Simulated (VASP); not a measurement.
Computed with RPBE GGA, VASP's PBE PAW potentials (set 64) (plane waves; VASP).

A VASP calculation is set up with these files.

**INCAR**
```
# general
SYSTEM =CdI2
PREC   =Accurate
ENCUT  =520
LREAL  =.FALSE.
LASPH  =.TRUE.
ICHARG =11

# electronic loop
EDIFF  =1E-7
NELM   =100
ALGO   =Normal
LMAXMIX=4

# smearing
ISMEAR =0
SIGMA  =0.05

# functional
GGA    =RP

# output
LWAVE  =.FALSE.
LCHARG =.FALSE.
LORBIT =11
```

### KPOINTS
```
k-points along high-symmetry lines
10
Line-mode
Reciprocal
  0.000000   0.000000   0.000000 ! GAMMA
  0.500000  -0.000000   0.000000 ! M

  0.500000  -0.000000   0.000000 ! M
  0.333333   0.333333   0.000000 ! K

  0.333333   0.333333   0.000000 ! K
  0.000000   0.000000   0.000000 ! GAMMA

  0.000000   0.000000   0.000000 ! GAMMA
  0.000000   0.000000   0.500000 ! A

  0.000000   0.000000   0.500000 ! A
  0.500000  -0.000000   0.500000 ! L

  0.500000  -0.000000   0.500000 ! L
  0.333333   0.333333   0.500000 ! H

  0.333333   0.333333   0.500000 ! H
  0.000000   0.000000   0.500000 ! A

  0.500000  -0.000000   0.500000 ! L
  0.500000  -0.000000   0.000000 ! M

  0.333333   0.333333   0.500000 ! H
  0.333333   0.333333   0.000000 ! K
```

### POSCAR
```
CdI2
1.0
  2.2196697681  -3.8445811410   0.0000000000
  2.2196697681   3.8445811410   0.0000000000
  0.0000000000   0.0000000000   8.5014532589
Cd I
1 2
Cart
  0.0000000000   0.0000000000   0.0000000000
  2.2196697681   1.2815296101   1.7214219057
  2.2196697681  -1.2815296101   6.7800313532
```

POTCAR, in this order: Cd I (PBE.64 set). Program: vasp_std. Read from the step before: CHGCAR.

Output of the run:

### OSZICAR
```
       N       E                     dE             d eps       ncg     rms          rms(c)
DAV:   1     0.165485810278E+03    0.16549E+03   -0.11096E+04  3060   0.125E+03
DAV:   2     0.568684890308E+01   -0.15980E+03   -0.15716E+03  3854   0.269E+02
DAV:   3    -0.415387744753E+01   -0.98407E+01   -0.98244E+01  3543   0.689E+01
DAV:   4    -0.433698796356E+01   -0.18311E+00   -0.18309E+00  4765   0.853E+00
DAV:   5    -0.433793961230E+01   -0.95165E-03   -0.95163E-03  4020   0.621E-01
DAV:   6    -0.433796437870E+01   -0.24766E-04   -0.24766E-04  4793   0.769E-02
DAV:   7    -0.433796453546E+01   -0.15676E-06   -0.15674E-06  3973   0.612E-03
DAV:   8    -0.433796454016E+01   -0.46944E-08   -0.47273E-08  3458   0.832E-04
   1 F= -.43379645E+01 E0= -.43379645E+01  d E =-.442171E-11
```

OUTCAR:
```
 val. band max:       -0.3134839918   @ k =   0.1667   0.0000   0.0000

 cond. band min:       2.2147595110   @ k =   0.5000   0.0000   0.5000



 k-point     1 :       0.0000    0.0000    0.0000
  band No.  band energies     occupation
      1     -11.7562      2.00000
      2     -11.3359      2.00000
      3      -7.6508      2.00000
      4      -7.6508      2.00000
      5      -7.5548      2.00000
      6      -7.5073      2.00000
      7      -7.5073      2.00000
      8      -3.1238      2.00000
      9      -0.6745      2.00000
     10      -0.5368      2.00000
     11      -0.5367      2.00000
     12      -0.3472      2.00000
     13      -0.3472      2.00000
     14       2.2341      0.00000
     15       4.3898      0.00000
     16       5.9805      0.00000
     17       5.9807      0.00000

 k-point     2 :       0.0556    0.0000    0.0000
  band No.  band energies     occupation
      1     -11.7453      2.00000
      2     -11.3340      2.00000
      3      -7.6491      2.00000
      4      -7.6448      2.00000
      5      -7.5529      2.00000
      6      -7.5079      2.00000
      7      -7.5070      2.00000
      8      -3.1210      2.00000
      9      -0.6820      2.00000
     10      -0.6518      2.00000
     11      -0.5857      2.00000
     12      -0.4046      2.00000
     13      -0.3315      2.00000
     14       2.3252      0.00000
     15       4.4994      0.00000
     16       5.7482      0.00000
     17       6.0244      0.00000

 k-point     3 :       0.1111    0.0000    0.0000
  band No.  band energies     occupation
      1     -11.7134      2.00000
      2     -11.3286      2.00000
      3      -7.6445      2.00000
      4      -7.6275      2.00000
      5      -7.5475      2.00000
      6      -7.5093      2.00000
      7      -7.5059      2.00000
      8      -3.1160      2.00000
      9      -0.9687      2.00000
     10      -0.6974      2.00000
     11      -0.6468      2.00000
     12      -0.5843      2.00000
...
```

The density is held fixed in this step, so its total energy and stress have no physical meaning. Without a dispersion term in the relaxation, distances and binding between the weakly bound layers, chains or molecules are unreliable, and so is what depends on them. Unless said otherwise, spin-orbit coupling is left out, though it shifts the bands of the heavy elements here.

The compound is CdI2 in the 1T layered structure. It was relaxed first, which changed the volume by +36 %.
